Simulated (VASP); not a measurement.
## MgCdSe2: structure and properties in VASP

Aim: relax MgCdSe2, then compute properties on the relaxed cell. The steps: rough relaxation of the start cell, relaxing cell and atoms (PW91), density, ELF and potential (PW91), bands along the symmetry lines (PW91), density of states (PW91), bands along the symmetry lines (PW91 + SOC) and optical spectrum (PW91). The cell is invented: it takes the structure of COD entry 9008673, MgSe (space group 225 there), with some of its atoms replaced by other elements, volume scaled by an estimate. It may not be a known or stable phase.

Main program and level: VASP 6.6.1; PW91; plane waves and PAW (Cd, Se, Mg), in the first sound run; inputs show where later runs differ.

## (1) The starting structure

Before any relaxation, the start is as follows. The structure is trigonal, space group R-3m (No. 166). Conventional cell: a = 3.964 Å, b = 3.964 Å, c = 19.421 Å, α = 90.00°, β = 90.00°, γ = 120.00°. Nearest to Cd lie 6 Se at 2.80 Å. Se has 3 Mg at 2.80 Å and 3 Cd at 2.80 Å nearest. Nearest to Mg lie 6 Se at 2.80 Å. It derives from MgSe. it takes the structure of COD entry 9008673, MgSe (space group 225 there), with some of its atoms replaced by other elements, volume scaled by an estimate. Farther neighbours and most contacts between anions are not listed.

Coordinates:

```xyz
4
Lattice="1.9822 1.1444 6.4737 -1.9822 1.1444 6.4737 0.0000 -2.2888 6.4737" Properties=species:S:1:pos:R:3 pbc="T T T"
Cd    0.0000    0.0000    0.0000
Se    0.0000    0.0000   14.5658
Se    0.0000    0.0000    4.8553
Mg    0.0000    0.0000    9.7105
```

## (2) Rough relaxation of the start cell

The start is only an estimate, so a cheap relaxation brings it near a minimum before any careful run. PW91 is the forerunner of PBE and gives much the same.

INCAR

```
SYSTEM = MgCdSe2
PREC = Normal
ENCUT = 400
EDIFF = 1E-05
NELM = 60
ISMEAR = -1
SIGMA = 0.05
LREAL = .FALSE.
ALGO = Fast
GGA = 91
NBANDS = 19
LORBIT = 11
LWAVE = .FALSE.
LCHARG = .FALSE.
KPAR = 2
IBRION = 2
NSW = 40
ISIF = 3
EDIFFG = -0.04
```

POSCAR

```
MgCdSe2
1.0
    1.9821550000      1.1443980000      6.4736910000
   -1.9821550000      1.1443980000      6.4736910000
    0.0000000000     -2.2887950000      6.4736910000
Cd Se Mg
1 2 1
Direct
    0.0000000000      0.0000000000      0.0000000000
    0.7500000000      0.7500000000      0.7500000000
    0.2500000000      0.2500000000      0.2500000000
    0.5000000000      0.5000000000      0.5000000000
```

KPOINTS

```
Automatic mesh
0
Gamma
5 5 5
0 0 0
```

Potentials, in the order of the species: Cd, Se and Mg (PBE family, release 64).

The run is started by

```
> mpirun -np 2 vasp_std
```

What it wrote:

```text
[banner, memory and clock lines left out]
running    2 mpi-ranks, on    1 nodes
 distrk:  each k-point on    1 cores,    2 groups
 distr:  one band on    1 cores,    1 groups

 POSCAR found type information on POSCAR CdSeMg
 POSCAR found :  3 types and       4 ions
|                                                                             |
|               ----> ADVICE to this user running VASP <----                  |
|                                                                             |
|     You enforced a specific xc type in the INCAR file but a different       |
|     [... a line on the potential file left out ...]
|     I HOPE YOU KNOW WHAT YOU ARE DOING!                                     |
|                                                                             |

 LDA part: xc-table for (Slater(with rela. corr.)+CA(PZ))
 , standard interpolation
 POSCAR, INCAR and KPOINTS ok, starting setup
 FFT: planning ... GRIDC
 FFT: planning ... GRID_SOFT
 FFT: planning ... GRID
 WAVECAR not read
 entering main loop
       N       E                     dE             d eps       ncg     rms          rms(c)
DAV:   1     0.128437657284E+03    0.12844E+03   -0.10365E+04   722   0.975E+02
DAV:   2    -0.609836246796E+01   -0.13454E+03   -0.12994E+03   829   0.245E+02
DAV:   3    -0.134715119102E+02   -0.73731E+01   -0.73452E+01   866   0.576E+01
DAV:   4    -0.135211594968E+02   -0.49648E-01   -0.49628E-01   871   0.467E+00
DAV:   5    -0.135214751775E+02   -0.31568E-03   -0.31567E-03   871   0.361E-01    0.670E+00
RMM:   6    -0.127423288802E+02    0.77915E+00   -0.13780E+00   722   0.636E+00    0.583E+00
RMM:   7    -0.126720278735E+02    0.70301E-01   -0.50564E-01   722   0.313E+00    0.244E+00
RMM:   8    -0.126699280405E+02    0.20998E-02   -0.18930E-02   722   0.100E+00    0.788E-01
RMM:   9    -0.126697656607E+02    0.16238E-03   -0.34341E-03   722   0.455E-01    0.199E-01
RMM:  10    -0.126697796557E+02   -0.13995E-04   -0.40844E-04   722   0.146E-01    0.677E-02
RMM:  11    -0.126698036452E+02   -0.23989E-04   -0.16430E-04   716   0.873E-02    0.225E-02
RMM:  12    -0.126697968478E+02    0.67974E-05   -0.31857E-05   526   0.338E-02
   1 F= -.12669797E+02 E0= -.12669795E+02  d E =-.126698E+02
 curvature:   0.00 expect dE= 0.000E+00 dE for cont linesearch  0.000E+00
 trial: gam= 0.00000 g(F)=  0.335E-01 g(S)=  0.145E-01 ort = 0.000E+00 (trialstep = 0.100E+01)
 search vector abs. value=  0.480E-01
 bond charge predicted
       N       E                     dE             d eps       ncg     rms          rms(c)
DAV:   1    -0.127839522648E+02   -0.11415E+00   -0.34130E+00   785   0.162E+01    0.212E+00
RMM:   2    -0.127106576074E+02    0.73295E-01   -0.24783E-01   722   0.457E+00    0.103E+00
RMM:   3    -0.127017037897E+02    0.89538E-02   -0.31182E-02   722   0.116E+00    0.731E-01
RMM:   4    -0.126996786466E+02    0.20251E-02   -0.55210E-03   722   0.406E-01    0.255E-01
RMM:   5    -0.126995739443E+02    0.10470E-03   -0.55471E-04   722   0.145E-01    0.680E-02
RMM:   6    -0.126995683366E+02    0.56076E-05   -0.88189E-05   702   0.543E-02
   2 F= -.12699568E+02 E0= -.12699566E+02  d E =-.297715E-01
[...]
3 F= -.12701823E+02 E0= -.12701820E+02  d E =-.320259E-01
[...]
4 F= -.12714756E+02 E0= -.12714753E+02  d E =-.129330E-01
 trial-energy change:   -0.012933  1 .order   -0.012999   -0.019099   -0.006898
 step:   1.7055(harm=  1.6726)  dis= 0.03676  next Energy=   -12.716798 (dE=-0.150E-01)
 bond charge predicted
       N       E                     dE             d eps       ncg     rms          rms(c)
DAV:   1    -0.127280222602E+02   -0.13267E-01   -0.59329E-01   788   0.614E+00    0.868E-01
RMM:   2    -0.127174268425E+02    0.10595E-01   -0.42367E-02   722   0.175E+00    0.263E-01
RMM:   3    -0.127163795449E+02    0.10473E-02   -0.58663E-03   722   0.466E-01    0.183E-01
RMM:   4    -0.127162600491E+02    0.11950E-03   -0.75524E-04   722   0.160E-01    0.619E-02
RMM:   5    -0.127162607195E+02   -0.67041E-06   -0.13694E-04   722   0.776E-02    0.240E-02
RMM:   6    -0.127162613863E+02   -0.66676E-06   -0.18435E-05   492   0.347E-02
   5 F= -.12716261E+02 E0= -.12716259E+02  d E =-.144386E-01
 curvature:  -1.12 expect dE=-0.360E-03 dE for cont linesearch -0.635E-04
 trial: gam= 0.00000 g(F)=  0.883E-07 g(S)=  0.323E-03 ort =-0.117E-02 (trialstep = 0.120E+01)
 search vector abs. value=  0.323E-03
 reached required accuracy - stopping structural energy minimisation
```

The job ended after 21 s (2 MPI ranks of Intel Xeon 6975P-C (Granite Rapids), shared host; peak memory 0.42 GiB; 40 s of CPU time).

Lines that name or quote the potential files are left out of all logs, and their timing lines are given in words.

From OUTCAR (step 2):

```text
ion  position               nearest neighbor table
   1  0.000  0.000  0.000-   2 2.80   3 2.80   2 2.80   2 2.80   3 2.80   3 2.80
   2  0.750  0.750  0.750-   4 2.80   1 2.80   4 2.80   4 2.80   1 2.80   1 2.80
   3  0.250  0.250  0.250-   1 2.80   4 2.80   1 2.80   1 2.80   4 2.80   4 2.80
   4  0.500  0.500  0.500-   3 2.80   2 2.80   3 2.80   3 2.80   2 2.80   2 2.80

  LATTYP: Found a trigonal (rhomboedric) cell.
 ALAT       =     6.8663862686
 COS(alpha) =     0.8333333300

 Subroutine GETGRP returns: Found 12 space group operations
 (whereof 12 operations were pure point group operations)

The static configuration has the point symmetry D_3d.

 Found     19 irreducible k-points:

   k-points           NKPTS =     19   k-points in BZ     NKDIM =     19   number of bands    NBANDS=     19

   dimension x,y,z NGX =    36 NGY =   36 NGZ =   36
   dimension x,y,z NGXF=    72 NGYF=   72 NGZF=   72

   ENCUT  =  400.0 eV  29.40 Ry    5.42 a.u.  11.20 11.20 11.20*2*pi/ulx,y,z

   NELECT =      26.0000    total number of electrons

 k-points in reciprocal lattice and weights: Automatic mesh
   0.00000000  0.00000000  0.00000000       0.008
   0.20000000 -0.00000000 -0.00000000       0.048
   0.40000000  0.00000000  0.00000000       0.048
   0.20000000  0.20000000 -0.00000000       0.048
   0.40000000  0.20000000  0.00000000       0.096
  -0.40000000  0.20000000 -0.00000000       0.096
  -0.20000000  0.20000000  0.00000000       0.048
   0.40000000  0.40000000  0.00000000       0.048
  -0.40000000  0.40000000  0.00000000       0.048
[...]
0.40000000  0.40000000  0.40000000       0.016
  -0.40000000  0.40000000  0.40000000       0.048

 average (electrostatic) potential at core
       1 -38.6544       2 -54.5851       3 -54.5851       4 -38.8638

 E-fermi :   3.0697

 k-point     1 :       0.0000    0.0000    0.0000
  band No.  band energies     occupation
    ...
      9       2.2363      2.00000
     10       2.2363      2.00000
     11       2.2785      2.00000
     12       2.2785      2.00000
     13       2.3132      2.00000
     14       3.7669      0.00000
     15       5.9900      0.00000
     16       8.2094      0.00000
     17       8.2094      0.00000
     18       9.4732      0.00000
    ...

 k-point     2 :       0.2000   -0.0000   -0.0000
  band No.  band energies     occupation
    ...
      9       0.3773      2.00000
     10       0.5313      2.00000
     11       1.8561      2.00000
     12       1.9710      2.00000
     13       2.2185      2.00000
     14       5.5071      0.00000
     15       6.5252      0.00000
     16       8.0816      0.00000
     17       9.1439      0.00000
     18       9.3342      0.00000
    ...

 k-point     3 :       0.4000    0.0000    0.0000
  band No.  band energies     occupation
    ...
      9      -1.2280      2.00000
     10      -0.3173      2.00000
     11       1.2895      2.00000
     12       1.3413      2.00000
     13       1.5555      2.00000
     14       5.0161      0.00000
     15       5.9911      0.00000
     16       8.3447      0.00000
     17       9.1996      0.00000
     18       9.6018      0.00000
    ...

  Total        0.0700615      0.0700615      0.1301343      0.0000000      0.0000000      0.0000000
  in kB        1.2637210      1.2637208      2.3472741      0.0000000      0.0000001      0.0000000
  external PRESSURE =       1.6249053 kB  Pullay stress =       0.0000000 kB

  energy-cutoff  :      400.00
  volume of cell :       88.83
      direct lattice vectors                 reciprocal lattice vectors
     1.991137298  1.149583932  6.467637797     0.251112769  0.144980032  0.051538644
    -1.991137298  1.149583932  6.467637797    -0.251112769  0.144980032  0.051538644
     0.000000000 -2.299166862  6.467637797     0.000000000 -0.289960064  0.051538667

 POSITION                                       TOTAL-FORCE (eV/Angst)
 -----------------------------------------------------------------------------------
      0.00000      0.00000      0.00000         0.000000      0.000000     -0.000000
      0.00000      0.00000     14.62679         0.000000      0.000000      0.000956
      0.00000      0.00000      4.77613        -0.000000     -0.000000     -0.000956
      0.00000      0.00000      9.70146        -0.000000      0.000000     -0.000000
 -----------------------------------------------------------------------------------
    total drift:                               -0.000000     -0.000000     -0.000000

  FREE ENERGIE OF THE ION-ELECTRON SYSTEM (eV)
  ---------------------------------------------------
  free  energy   TOTEN  =       -12.7162613863 eV

  energy  without entropy=      -12.7162557263  energy(sigma->0) =      -12.71625856

 reached required accuracy - stopping structural energy minimisation

 total charge
# of ion       s       p       d       tot
------------------------------------------
    1        0.385   0.239   9.577  10.201
    2        1.448   2.426   0.015   3.889
    3        1.448   2.426   0.015   3.889
    4        0.142   0.113   0.030   0.285
--------------------------------------------------
tot          3.424   5.204   9.636  18.264

[... 3 further parts left out ...]
```

The gap is read on the k-mesh alone, so it is an upper bound where the band edges lie off the mesh. This relaxation is a rough one on cheap settings, only to bring the start near its minimum. The PAW data sets were made with PBE, which is usual practice but a small mismatch for other functionals. The run keeps the 12 symmetry operations of its start, so it cannot find a distortion of lower symmetry.

The steps of the relaxation:

| step | energy less that of the first step (eV) | largest force (eV/Å) | pressure (GPa) | volume (Å³) |
| --- | --- | --- | --- | --- |
| 1 | 0.0000 | 0.5895 | 1.14 | 88.11 |
| 2 | -0.0298 | 0.3229 | -0.52 | 90.11 |
| 3 | -0.0320 | 0.2434 | -1.01 | 90.81 |
| 4 | -0.0450 | 0.0959 | -0.33 | 89.56 |
| 5 | -0.0465 | 0.0010 | 0.16 | 88.83 |

| conventional cell, symmetrised | before | after | change |
| --- | --- | --- | --- |
| a (Å) | 3.964 | 3.982 | +0.5 % |
| b (Å) | 3.964 | 3.982 | +0.5 % |
| c (Å) | 19.421 | 19.403 | -0.1 % |
| volume (Å³/atom) | 22.03 | 22.21 | +0.8 % |

The atoms that moved most (Å, as changes of fractional coordinates times the final cell):

| atom | dx | dy | dz | length |
| --- | --- | --- | --- | --- |
| Se2 | 0.000 | 0.000 | 0.075 | 0.075 |
| Se3 | 0.000 | 0.000 | -0.075 | 0.075 |

Final coordinates:

```xyz
4
Lattice="1.9911 1.1496 6.4676 -1.9911 1.1496 6.4676 0.0000 -2.2992 6.4676" Properties=species:S:1:pos:R:3 pbc="T T T"
Cd    0.0000    0.0000    0.0000
Se    0.0000    0.0000   14.6268
Se    0.0000    0.0000    4.7761
Mg    0.0000    0.0000    9.7015
```

Numbers from this step:

| Quantity | Value |
| --- | --- |
| electrons | 26 |
| bands | 19 |
| irreducible k-points | 19 |
| symmetry operations | 12 |
| free energy (TOTEN) | -12.72 eV |
| Fermi energy | 3.070 eV |
| pressure | 0.1625 GPa |
| metallic | no |
| valence top at k | 0.4, 0.4, 0.4 |
| conduction bottom at k | -0.4, -0.4, 0.2 |
| least direct gap at k | -0.4, -0.4, 0.2 |
| SCF cycles over all ionic steps | 36 |
| gap on the k-mesh | 1.044 eV |
| least direct gap on the k-mesh | 1.299 eV |

It ends with a largest force of 0.001 eV/Å and a pressure of 0.16 GPa.

[end of part 1 of 5]

[Lines on the potential files, build, host, timing and source positions are cut from VASP's logs without a mark.]

[Logs are printed without paths, hosts, clocks, repeated set-up lines and the standing remarks that a program may print on its own settings, such as how far it seeks lower states.]

[Hosts, paths, dates, database ids (printed as entryN), source tags and the programs' standing remarks are cut or masked in the printed files.]

[A measured line is paired with the nearest computed mode of its activity, which favours agreement.]

[In band tables of VASP the shares of atoms and orbitals are scaled to a sum of 1 inside the atoms' spheres.]
